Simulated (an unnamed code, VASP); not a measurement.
**Cross-check of TlB2 between VASP and the unnamed code**

Aim: how closely do two programs agree when they are given the same cell, functional and k mesh? The cell is generated by rule, not measured, and may not be a known phase. The cell is taken from a series of runs on this material, whose earlier steps may have relaxed, scaled, displaced or heated it; both programs get it as it stands.

Calculated with the unnamed code; plane waves, with VASP 6.6.1 beside it; LDA.

The structure was built from a prototype and need not be the compound's stable phase.

## 1. The structure

The structure is hexagonal, space group P6/mmm (No. 191). The conventional cell has a = 3.000 Å, b = 3.000 Å, c = 3.240 Å, α = 90.00°, β = 90.00°, γ = 120.00°. Nearest to Tl lie 12 B at 2.37 Å. Nearest to B lie 3 B at 1.73 Å and 6 Tl at 2.37 Å. Farther neighbours are not listed.

As a file:

```cif
data_structure
_symmetry_space_group_name_H-M 'P6/mmm'
_symmetry_Int_Tables_number 191
_cell_length_a 3.0000
_cell_length_b 3.0000
_cell_length_c 3.2400
_cell_angle_alpha 90.000
_cell_angle_beta 90.000
_cell_angle_gamma 120.000
_cell_volume 25.25
loop_
_atom_site_label
_atom_site_type_symbol
_atom_site_symmetry_multiplicity
_atom_site_Wyckoff_symbol
_atom_site_fract_x
_atom_site_fract_y
_atom_site_fract_z
_atom_site_occupancy
Tl1 Tl 1 a 0.00000 0.00000 0.00000 1
B1 B 2 d 0.33333 0.66667 0.50000 1
```

## 2. VASP: relaxation of cell and atoms, LDA

The relaxed volume is the usual yardstick between codes: in a stiff, nearly cubic crystal its relative difference is about their pressure difference at one cell divided by the bulk modulus.

Lines of VASP's logs that name or quote its potential files are left out.

INCAR

```
ALGO = Normal
EDIFF = 1E-6
EDIFFG = -0.05
ENCUT = 600
IBRION = 2
ISIF = 3
ISMEAR = 0
LASPH = T
LCHARG = F
LREAL = F
LWAVE = F
NELM = 80
NSW = 100
PREC = Accurate
SIGMA = 0.1
```

POSCAR

```
TlB2
1.0
    3.0000000000      0.0000000000      0.0000000000
   -1.5000000000      2.5980800000      0.0000000000
    0.0000000000      0.0000000000      3.2400000000
Tl B
1 2
Direct
    0.0000000000      0.0000000000      0.0000000000
    0.3333333333      0.6666666667      0.5000000000
    0.6666666667      0.3333333333      0.5000000000
```

KPOINTS

```
k-points
0
Gamma
  9 9 6
```

PAW data sets: Tl_d and B (LDA family, release 64).

Run with:

```
$ mpirun -np 1 vasp_std > vasp.out
```

Numbers of over 12 decimals in the logs are rounded to 6 here.

The program printed:

```text
[banner, memory and clock lines left out]
POSCAR found type information on POSCAR TlB
 POSCAR found :  2 types and       3 ions
 LDA part: xc-table for (Slater(with rela. corr.)+CA(PZ))
 , standard interpolation
 POSCAR, INCAR and KPOINTS ok, starting setup
 FFT: planning ... GRIDC
 FFT: planning ... GRID_SOFT
 FFT: planning ... GRID
 WAVECAR not read
 entering main loop
N       E                     dE             d eps       ncg     rms          rms(c)
DAV:   1     0.848672071492E+02    0.84867E+02   -0.10831E+04  1296   0.156E+03
DAV:   2    -0.131839284949E+02   -0.98051E+02   -0.95459E+02  1453   0.309E+02
DAV:   3    -0.149893577820E+02   -0.18054E+01   -0.17863E+01  1538   0.394E+01
DAV:   4    -0.149954506028E+02   -0.60928E-02   -0.60910E-02  1408   0.236E+00
DAV:   5    -0.149954800047E+02   -0.29402E-04   -0.29398E-04  1523   0.164E-01    0.269E+01
DAV:   6    -0.125951853042E+02    0.24003E+01   -0.40109E+00  1343   0.312E+01    0.212E+01
DAV:   7    -0.123184362718E+02    0.27675E+00   -0.17773E+00  1448   0.134E+01    0.769E+00
DAV:   8    -0.122967933021E+02    0.21643E-01   -0.16423E-01  1318   0.549E+00    0.521E-01
DAV:   9    -0.122954129003E+02    0.13804E-02   -0.74596E-03  1348   0.141E+00    0.105E-01
DAV:  10    -0.122952739400E+02    0.13896E-03   -0.47730E-04  1438   0.225E-01    0.201E-02
DAV:  11    -0.122952677446E+02    0.61954E-05   -0.33662E-05  1438   0.701E-02    0.128E-02
DAV:  12    -0.122952678127E+02   -0.68164E-07   -0.39375E-06  1372   0.207E-02
   1 F= -.12295268E+02 E0= -.12293576E+02  d E =-.122953E+02
[... from here on, the cycles between the ionic steps are left out ...]
   2 F= -.13767468E+02 E0= -.13763654E+02  d E =-.147220E+01
   3 F= -.15021025E+02 E0= -.15016991E+02  d E =-.272576E+01
   4 F= -.15022025E+02 E0= -.15018031E+02  d E =-.272676E+01
   5 F= -.15382278E+02 E0= -.15379386E+02  d E =-.360253E+00
   6 F= -.15582815E+02 E0= -.15579756E+02  d E =-.560790E+00
   7 F= -.15593407E+02 E0= -.15591514E+02  d E =-.571383E+00
   8 F= -.15592049E+02 E0= -.15589661E+02  d E =-.570024E+00
   9 F= -.15643615E+02 E0= -.15640970E+02  d E =-.515662E-01
       N       E                     dE             d eps       ncg     rms          rms(c)
DAV:   1    -0.157979768719E+02   -0.15436E+00   -0.30229E+00  1433   0.187E+01    0.201E+00
DAV:   2    -0.156698783344E+02    0.12810E+00   -0.30025E-01  1418   0.721E+00    0.940E-01
DAV:   3    -0.156525488424E+02    0.17329E-01   -0.37987E-02  1333   0.209E+00    0.633E-01
DAV:   4    -0.156499237727E+02    0.26251E-02   -0.38522E-03  1463   0.654E-01    0.297E-01
DAV:   5    -0.156497170453E+02    0.20673E-03   -0.69044E-04  1408   0.270E-01    0.461E-02
DAV:   6    -0.156497204211E+02   -0.33758E-05   -0.95579E-05  1433   0.929E-02    0.167E-02
DAV:   7    -0.156497174007E+02    0.30205E-05   -0.11294E-05  1408   0.406E-02    0.603E-03
DAV:   8    -0.156497174663E+02   -0.65589E-07   -0.42056E-07   689   0.586E-03
  10 F= -.15649717E+02 E0= -.15646785E+02  d E =-.576688E-01
[... lines that VASP prints between these steps are left out, but for these:]
 ZBRENT: interpolating
 ZBRENT: interpolating
 ZBRENT: interpolating
 reached required accuracy - stopping structural energy minimisation
```

Hardware: 1 MPI rank of an x86-64 processor (model not recorded), shared host.

Parts of OUTCAR (step 2):

```text
 ion  position               nearest neighbor table
   1  0.000  0.000  0.000-   2 2.37   3 2.37   2 2.37   3 2.37   3 2.37   3 2.37   2 2.37   2 2.37
                             3 2.37   3 2.37   2 2.37   2 2.37
   2  0.333  0.667  0.500-   3 1.73   3 1.73   3 1.73   1 2.37   1 2.37   1 2.37   1 2.37   1 2.37
                             1 2.37
   3  0.667  0.333  0.500-   2 1.73   2 1.73   2 1.73   1 2.37   1 2.37   1 2.37   1 2.37   1 2.37
                             1 2.37

----------------------------------------------------------------------------------------

  volume of cell :      25.2533

  direct lattice vectors                    reciprocal lattice vectors
     3.000000000  0.000000000  0.000000000     0.333333333  0.192449809  0.000000000
    -1.500000000  2.598080000  0.000000000     0.000000000  0.384899618  0.000000000
     0.000000000  0.000000000  3.240000000     0.000000000  0.000000000  0.308641975

 Following reciprocal coordinates:
            Coordinates               Weight
  0.000000  0.000000  0.000000      1.000000
  0.111111  0.000000  0.000000      6.000000
  0.222222  0.000000  0.000000      6.000000
  0.333333 -0.000000  0.000000      6.000000
  0.444444  0.000000  0.000000      6.000000
  0.111111  0.111111  0.000000      6.000000
  0.222222  0.111111  0.000000     12.000000
  0.333333  0.111111  0.000000     12.000000
  0.444444  0.111111  0.000000      6.000000
  0.222222  0.222222  0.000000      6.000000
  0.333333  0.222222  0.000000     12.000000
  0.333333  0.333333  0.000000      2.000000
  0.000000  0.000000  0.166667      2.000000
  0.111111  0.000000  0.166667     12.000000
  0.222222  0.000000  0.166667     12.000000
  0.333333 -0.000000  0.166667     12.000000
  0.444444  0.000000  0.166667     12.000000
  0.111111  0.111111  0.166667     12.000000
  0.222222  0.111111  0.166667     24.000000
  0.333333  0.111111  0.166667     24.000000
  0.444444  0.111111  0.166667     12.000000
[...]
5      -3.9415      2.00000
      6      -1.9165      2.00000
      7       3.2692      2.00000
      8       3.3396      2.00000
      9       5.0009      2.00000
     10       5.9073      2.00000
     11      10.6480      0.00000
     12      11.1800      0.00000
     13      12.9582      0.00000

 k-point    11 :       0.3333    0.2222    0.0000
  band No.  band energies     occupation
      1      -4.6182      2.00000
      2      -4.4354      2.00000
      3      -4.1107      2.00000
      4      -4.0267      2.00000
      5      -3.8817      2.00000
      6      -0.4038      2.00000
      7       1.4555      2.00000
      8       3.0567      2.00000
      9       6.2322      2.00000
     10       7.6354      0.00001
     11       8.6830      0.00000
     12       9.5957      0.00000
     13      11.6584      0.00000

 k-point    12 :       0.3333    0.3333    0.0000
  band No.  band energies     occupation
      1      -4.3001      2.00000
      2      -4.3001      2.00000
      3      -4.2506      2.00000
      4      -4.2506      2.00000
      5      -3.9500      2.00000
      6       1.0588      2.00000
      7       1.0588      2.00000
      8       1.5818      2.00000
      9       7.1019      1.99836
     10       9.0193      0.00000
     11       9.0194      0.00000
     12       9.3693      0.00000
     13       9.3693      0.00000

 k-point    13 :       0.0000    0.0000    0.1667
  band No.  band energies     occupation
      1      -5.0843      2.00000
      2      -4.7877      2.00000
      3      -4.4609      2.00000
      4      -4.4609      2.00000
      5      -3.7509      2.00000
      6      -3.7509      2.00000
      7      -0.0077      2.00000
      8       4.5459      2.00000
      9       8.2364      0.00000
     10       8.2364      0.00000
     11      14.4340      0.00000
     12      14.4340      0.00000
     13      15.5845      0.00000

 [... further k-points ...]

------------------------ aborting loop because EDIFF is reached ----------------------------------------

  FORCE on cell =-STRESS in cart. coord.  units (eV):
  Direction    XX          YY          ZZ          XY          YZ          ZX
  --------------------------------------------------------------------------------------
  augment    99.53707    99.53731   100.72974     0.00001    -0.00000     0.00000
  -------------------------------------------------------------------------------------
  Total       -0.0353976     -0.0353977      0.0864013      0.0000000      0.0000000      0.0000000
  in kB       -1.4768286     -1.4768329      3.6047638      0.0000000      0.0000000      0.0000000
  external PRESSURE =       0.2170341 kB  Pullay stress =       0.0000000 kB

 VOLUME and BASIS-vectors are now :
 -----------------------------------------------------------------------------
  energy-cutoff  :      600.00
  volume of cell :       38.40
      direct lattice vectors                 reciprocal lattice vectors
     3.098422786 -0.000000000  0.000000000     0.322744851  0.186336556  0.000000000
    -1.549211393  2.683316736  0.000000000     0.000000000  0.372673113 -0.000000000
    -0.000000000  0.000000000  4.618928853    -0.000000000 -0.000000000  0.216500412

 POSITION                                       TOTAL-FORCE (eV/Angst)
 -----------------------------------------------------------------------------------
     -0.00000      0.00000      0.00000        -0.000000     -0.000000      0.000000
     -0.00000      1.78888      2.30946         0.000000     -0.000000     -0.000000
      1.54921      0.89444      2.30946        -0.000000      0.000000      0.000000
 -----------------------------------------------------------------------------------
    total drift:                               -0.000000      0.000000     -0.000000

  FREE ENERGIE OF THE ION-ELECTRON SYSTEM (eV)
  ---------------------------------------------------
  free  energy   TOTEN  =       -15.6497174663 eV

  energy  without entropy=      -15.6438531301  energy(sigma->0) =      -15.64678530

 reached required accuracy - stopping structural energy minimisation

[... 11 further parts left out ...]
```

The k-mesh is coarse for a metal.

## 3. The unnamed code: relaxation of cell and atoms, LDA

The unnamed code runs on its default PAW (the set named soft_2) files.

The same cell, functional (in two slightly different forms), mesh and smearing now go to the unnamed code, which takes its cutoff from its data sets.

input.yaml

```yaml
crystal:
  lattice:
    - [3.0, 0.0, 0.0]
    - [-1.5, 2.59808, 0.0]
    - [0.0, 0.0, 3.24]
  atoms:
    - { symbol: Tl, position: [0.0, 0.0, 0.0] }
    - { symbol: B, position: [0.3333333333, 0.6666666667, 0.5] }
    - { symbol: B, position: [0.6666666667, 0.3333333333, 0.5] }
kpoints:
  mp_grid: { grid: [9, 9, 6] }
hamiltonian:
  xc: lda
scf:
  occupations: { method: gaussian, width: 0.1 }
output:
  forces: true
  stress: true
  eigenvalues: true
relax:
  adjacent_minimum: "off"
  f_tol: 0.05
  max_steps: 80
  cell: { stress_tol: 0.5 }
```

Run with:

```
$ dft run input.yaml --threads 8 --pin off --max-ram 14336MiB --backend cpu --events-out ev --progress --plain --runs-dir out
```

The program printed:

```text
The last accepted step is kept in <dir> (removed where the run ends without a failure and the disk answers)
Engine: dft, aarch64-unknown-linux-gnu
Pseudopotentials: kind: paw
Pseudopotential: Tl, paw, valence charge 13, recommended cutoff 420 eV (normal), Tl.paw
Pseudopotential: B, paw, valence charge 3, recommended cutoff 420 eV (normal), B.paw
Functional definition: SPW92
  exchange = slater_x
  correlation = pw_c
Crystal: 3 atoms, lattice volume = 25.253 Å³
Basis set: ecut = 420 eV, 491 PW (Γ)
Bands: 14, of which v1, the nominal top of the filled ones, is band 10 counted from 1 (9 counted from 0)
Symmetry: 24 space group operations
Space group: P6/mmm (ITA 191), of the structure as read, at distance tolerance 2.9e-5 Å
k-points: 48 of 486
Non-local potential: Tl, projectors of the file, l = 0: 2, l = 1: 2, l = 2: 2, l = 3: 1
Non-local potential: B, projectors of the file, l = 0: 2, l = 1: 2, l = 2: 1
PAW form: soft (Blöchl's): semilocal exchange-correlation on the pseudo side does not see the compensation charge
PAW frozen core: Tl, regenerated for the run's functional, and the local potential with it (the file was generated under x = pbe(κ = 0.804, μ = 0.219515), c = pbe(β = 0.066725))
PAW frozen core: B, regenerated for the run's functional, and the local potential with it (the file was generated under x = pbe(κ = 0.804, μ = 0.219515), c = pbe(β = 0.066725))
PAW one-centre angular grid: Tl, 590 points (default); XC on 64 Gauss nodes
PAW one-centre angular grid: B, 110 points (default); XC on 64 Gauss nodes
Initial density: superposition of atomic densities (neutral atoms: chi_scale 0, normalization atom), corrected by the library's trained network
Initial wavefunctions: pseudopotential atomic-orbital guess
Functional: x = slater, c = lda
SCF iter   1: F=—  HF=-11440.651950 eV  |F-HF|=—  |Δ(HF+E_count)|=         —  Δρ=2.07e-2  dr2=1.45e-1  ethr=1.77e-3  ⟨swp⟩=5.3  Hψ=3801  notcnv=0
preconditioner: auto → none  [metal: Δε(μ)=0.078 eV  Ē_g=16.175 eV  σ=0.100 eV  W_gap=0.40  n_scr=8 (ndim 8)  ℏωp=32.2 eV  f_vac=0.000  D(μ)=0.43/eV (n_scr^D=0)  sad-step TF]
SCF iter   2: F=—  HF=-11440.617094 eV  |F-HF|=—  |Δ(HF+E_count)|=   3.49e-2  Δρ=1.24e-2  dr2=5.69e-2  ethr=7.61e-4  ⟨swp⟩=1.3  Hψ=1072  notcnv=0  defer=2
SCF iter   3: F=—  HF=-11440.593157 eV  |F-HF|=—  |Δ(HF+E_count)|=   2.39e-2  Δρ=9.17e-4  dr2=1.42e-4  ethr=3.00e-4  ⟨swp⟩=2.7  Hψ=1238  notcnv=0  defer=2
SCF iter   4: F=—  HF=-11440.593162 eV  |F-HF|=—  |Δ(HF+E_count)|=   4.85e-6  Δρ=1.29e-4  dr2=3.71e-6  ethr=7.49e-7  ⟨swp⟩=2.3  Hψ=1147  notcnv=0  defer=2
SCF iter   5: F=—  HF=-11440.593165 eV  |F-HF|=—  |Δ(HF+E_count)|=   3.25e-6  Δρ=6.23e-5  dr2=1.39e-6  ethr=1.95e-8  ⟨swp⟩=2.0  Hψ=1084  notcnv=0  defer=8
SCF iter   6: F=-11440.593164 eV  HF=-11440.593164 eV  |F-HF|=2.62e-9  |Δ(HF+E_count)|=   5.36e-7  Δρ=1.05e-5  dr2=8.88e-9  ethr=5.26e-10  ⟨swp⟩=5.4  Hψ=3381  notcnv=0
SCF 1 converged in 6 iterations: F = -11440.593164 eV  dr2 = 8.88e-9
  greatest PAW one-centre occupation: 0.968 electrons in one spin orbital (limit 2), on the Tl atom at site 0 (counted from 0), in its partial waves of l = 2
relax step   1: F+E_penalty+E_count = -11440.59316438 eV  Δ(F+E_penalty+E_count) = +0.000e0 eV  max|allowed force component| = 9.252e-17 eV/Å  Δτ_max = 0.0000 Å  P = +103.347 GPa  Ω = 25.253 Å³  (6 SCF iters, dr2 threshold 1.00e-7 eV, accepted)
[...]
relax step  15: F+E_penalty+E_count = -11443.92802795 eV  Δ(F+E_penalty+E_count) = -3.658e-3 eV  max|allowed force component| = 1.542e-17 eV/Å  Δτ_max = 0.0000 Å  P = -0.005 GPa  Ω = 38.653 Å³  energy of the carried Pulay correction = -3.418e-3 eV  (5 SCF iters, dr2 threshold 3.00e-7 eV, accepted)
[...]
relax step  16: F+E_penalty+E_count = -11443.91706704 eV  Δ(F+E_penalty+E_count) = +1.096e-2 eV  max|allowed force component| = 1.480e-16 eV/Å  Δτ_max = 0.0000 Å  P = +0.341 GPa  Ω = 39.303 Å³  energy of the carried Pulay correction = -4.427e-3 eV  (6 SCF iters, dr2 threshold 3.00e-7 eV, rejected (line search))
[...]
relax step  17: F+E_penalty+E_count = -11443.92840761 eV  Δ(F+E_penalty+E_count) = -3.797e-4 eV  max|allowed force component| = 1.388e-17 eV/Å  Δτ_max = 0.0000 Å  P = -0.048 GPa  Ω = 38.834 Å³  energy of the carried Pulay correction = -3.697e-3 eV  (6 SCF iters, accepted)
[...]
relax step  18: F+E_penalty+E_count = -11443.93328628 eV  Δ(F+E_penalty+E_count) = -4.879e-3 eV  max|allowed force component| = 1.234e-16 eV/Å  Δτ_max = 0.0000 Å  P = -0.086 GPa  Ω = 38.834 Å³  stress off target by 1.01e-1 GPa  SCF on the basis re-selected at this cell (its energy is not comparable with the rows above)  (6 SCF iters)
basis re-selected at this cell: Δ(F+E_penalty+E_count) = -4.879e-3 eV, ΔP = -0.038 GPa vs the last step (what re-selecting the basis moved, of the pressure what is left beyond the Pulay correction that the steps carried, after the strain that the cell walked since its last selection, with what the two solves' SCF thresholds leave and, on support functions, any second-order correction that the steps lacked; it is no measure of the basis error at this ecutwfc). The dense FFT grid was sized anew with the basis: this SCF ran on 24×24×32 points, the steps before it on 24×24×30, so part of this shift can come from that change (see relax.cell in the input reference). [rest of the remark cut]
SCF converged after 6 iterations
Free energy (F): -11443.933286 eV
Harris-Foulkes:  -11443.933286 eV  (|F-HF|=7.28e-12)
Internal energy: -11443.928071 eV  (E = F + TS)
E sigma→0 (E₀):  -11443.930678 eV
Entropy (-TS):   -0.005216 eV (-1.739 meV/atom)
Fermi energy:    10.933319 eV
--- Per-component energies (eV) ---
  E_band       = 51.673790
  E_kinetic    = 426.998124
  E_local      = -873.496055  (includes V_loc(G=0)·N_el)
  E_nonlocal   = 347.717242
  E_hartree    = 325.328917
  E_xc         = -291.965073
  E_vxc        = -218.029546  (∫ρ·V_xc dr)
  E_paw        = -10013.823445  (= ΣΔE_a)
  E_vpaw       = -282.173833  (= ΣTr[D̂ρ^β])
  E_aug_tail   = 0.000027  (compensation charges beyond the density's cutoff)
  E_ewald      = -1364.637915
  E_core_change = -0.049892  (= ΣΔE_core)
  E_smearing   = -0.005216  (= −TS)
  E_closure    = -0.000000  (closes the sum)
  Σ components = -11443.933286   (vs F -11443.933286, Δ=0.00e0)
--- Forces (eV/Å), atoms counted from 1 ---
  atom   1  Tl    -0.00000000    -0.00000000     0.00000000
  atom   2  B     -0.00000000     0.00000000     0.00000000
  atom   3  B     -0.00000000    -0.00000000    -0.00000000
  max |Σ_I F_I| component: 3.70e-17 eV/Å
--- Stress (GPa, compression-positive) ---
       -0.101031       0.000000       0.000000
       -0.000000      -0.101031       0.000000
        0.000000       0.000000      -0.056321
  P = ⅓ Tr σ = -0.0861 GPa (-0.861 kbar)
--- Band table (eV; the first three rows and the last of 48) ---
  k-point 0: bands = [... 6 lower, 5.3347, 5.8982, 11.9665, 11.9665, 18.1286, 18.1286, 19.6076, 20.2744]
  k-point 1: bands = [... 6 lower, 3.5519, 7.9728, 11.9513, 11.9513, 18.2862, 18.2862, 19.4973, 19.5122]
  k-point 2: bands = [... 6 lower, 1.8653, 10.4897, 11.9207, 11.9207, 16.9106, 18.6527, 18.6527, 19.3682]
  k-point 47: bands = [... 6 lower, 5.4968, 6.1835, 7.7172, 9.5293, 9.5293, 17.1945, 17.1945, 19.0234]
--- Relaxed structure (16 steps of the walk, 15 accepted, 2 SCFs on fresh bases) ---
  F+E_penalty+E_count = -11443.93328628 eV   max|allowed force component| = 1.234e-16 eV/Å   (the final SCF, on the basis selected at the relaxed cell)
  cell:  # Å, volume = 38.8344 Å³
    - [3.085384, 0, 0]
    - [-1.542692, 2.672021, 2.3187196613424327e-17]
    - [0, 2.89161888025335e-17, 4.710511]
  atoms:
    - { symbol: Tl, position: [0, 0, 0.0] }
    - { symbol: B, position: [0.333333, 0.666667, 0.500000] }
    - { symbol: B, position: [0.666667, 0.333333, 0.500000] }
```

The job ended after 5.6 s (8 threads of Arm Neoverse V1, shared host; peak memory 0.34 GiB).

In the SCF lines HF is the Harris–Foulkes energy and dr2 the Hartree energy of the density residual, in eV; the loop may stop once dr2 is under the threshold and the program's other checks hold. Hψ counts applications of the Hamiltonian.

## 4. Differences

Known differences besides the potentials themselves: the two LDA forms differ slightly; the cutoff is 420 eV in the unnamed code and 600 eV in VASP; VASP's log shows a relativistic correction to its local exchange, the unnamed code's none; the unnamed code adds a Pulay correction to the stress that steers its cell, VASP none. Total energies have different zeros and are not compared.

Compared:

| quantity | unnamed code | VASP | difference |
| --- | --- | --- | --- |
| volume (Å³) | 38.83 | 38.40 | +1.13 % |
| edge a after relaxation, in the typed setting (Å) | 3.085 | 3.098 | -0.42 % |
| edge c after relaxation, in the typed setting (Å) | 4.710 | 4.619 | +1.98 % |

## 5. Summary of results

* difference in edge c after relaxation, in the typed setting (relaxation of cell and atoms, LDA): 2.0 %

**Reading.** The difference in edge c after relaxation, in the typed setting is 2.0 % (relaxation of cell and atoms, LDA), beyond the 1.2 % picked in this series as the mark of a large difference, as far as the stopping tolerances let one tell. How closely two codes agree says nothing of how well the functional describes the real material.

[Lines on the potential files, build, host, timing and source positions are cut from VASP's logs without a mark.]

[Logs are printed without paths, hosts, clocks, repeated set-up lines and the standing remarks that a program may print on its own settings, such as how far it seeks lower states.]

[Hosts, paths, dates, database ids (printed as entryN), source tags and the programs' standing remarks are cut or masked in the printed files.]

[VASP runs that did not converge can be left out without a line of their own.]
